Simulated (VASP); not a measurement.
Calculation: PBE GGA, VASP's PBE PAW potentials (set 64) (plane waves; VASP 6.6.1).

VASP ran on this input.

**POSCAR**
```
Pb
1
    0.0000000000     2.5422660000     2.4744460000
    2.4550720000     0.0000000000     2.4744460000
    2.4550720000     2.5422660000     0.0000000000
Pb
1
Direct
  0.0000000000   0.0000000000   0.0000000000
```

### KPOINTS
```
Automatic mesh
0
Gamma
11 11 11
0 0 0
```

### INCAR
```
ADDGRID=.True.
ALGO=Normal
EDIFF=1E-6
ENCUT=400
GGA=PE
ISIF=2
ISMEAR=1
LASPH=.True.
LCHARG=.False.
LMAXMIX=4
LREAL=.False.
LWAVE=.False.
NELM=100
PREC=Accurate
SIGMA=0.1
SYSTEM=Pb
```

POTCAR, in this order: Pb_d (PBE.64 set). Program: vasp_std.

What VASP printed:

**OSZICAR**
```
       N       E                     dE             d eps       ncg     rms          rms(c)
DAV:   1     0.949266993382E+02    0.94927E+02   -0.64355E+03  4821   0.123E+03
DAV:   2     0.735082474217E+00   -0.94192E+02   -0.92437E+02  4905   0.299E+02
DAV:   3    -0.347288190424E+01   -0.42080E+01   -0.41934E+01  5525   0.765E+01
DAV:   4    -0.356724650881E+01   -0.94365E-01   -0.94347E-01  5698   0.126E+01
DAV:   5    -0.357116104269E+01   -0.39145E-02   -0.39145E-02  6070   0.225E+00    0.517E-01
DAV:   6    -0.356215758106E+01    0.90035E-02   -0.14877E-02  5725   0.234E+00    0.261E-01
DAV:   7    -0.356008416635E+01    0.20734E-02   -0.66323E-03  5673   0.147E+00    0.913E-02
DAV:   8    -0.356004728401E+01    0.36882E-04   -0.39694E-04  5573   0.379E-01    0.102E-02
DAV:   9    -0.356004446924E+01    0.28148E-05   -0.10668E-05  6184   0.607E-02    0.499E-03
DAV:  10    -0.356004344666E+01    0.10226E-05   -0.10188E-06  3324   0.105E-02    0.483E-04
DAV:  11    -0.356004352905E+01   -0.82385E-07   -0.14549E-07  2691   0.808E-03
   1 F= -.35600435E+01 E0= -.35601043E+01  d E =0.182309E-03
```

### OUTCAR
```
------------------------ aborting loop because EDIFF is reached ----------------------------------------
  FORCE on cell =-STRESS in cart. coord.  units (eV):
  Direction    XX          YY          ZZ          XY          YZ          ZX
  --------------------------------------------------------------------------------------
  Total        0.3156154      0.1103960      0.2503435      0.0000000      0.0000000      0.0000000
  in kB       16.3710127      5.7262543     12.9853530      0.0000000      0.0000000      0.0000000
  external PRESSURE =      11.6942067 kB  Pullay stress =       0.0000000 kB
  volume of cell :       30.89
      direct lattice vectors                 reciprocal lattice vectors
     0.000000000  2.542266000  2.474446000    -0.203660015  0.196674935  0.202065432
     2.455072000  0.000000000  2.474446000     0.203660015 -0.196674935  0.202065432
     2.455072000  2.542266000  0.000000000     0.203660015  0.196674935 -0.202065432
 POSITION                                       TOTAL-FORCE (eV/Angst)
 -----------------------------------------------------------------------------------
      0.00000      0.00000      0.00000         0.000000     -0.000000      0.000000
 -----------------------------------------------------------------------------------
    total drift:                                0.000000      0.000000      0.000000
  FREE ENERGIE OF THE ION-ELECTRON SYSTEM (eV)
  ---------------------------------------------------
  free  energy   TOTEN  =        -3.5600435290 eV

  energy  without entropy=       -3.5602258383  energy(sigma->0) =       -3.56010430
```
(Selected blocks of OUTCAR.)

The compound is Pb in the fcc structure. The cell was not relaxed at this level, and it is strained from cubic to face-centred orthorhombic (Fmmm), so the three normal stresses differ. The run is one of a series of settings (ADDGRID = .TRUE. against the base run), some of them coarse on purpose.
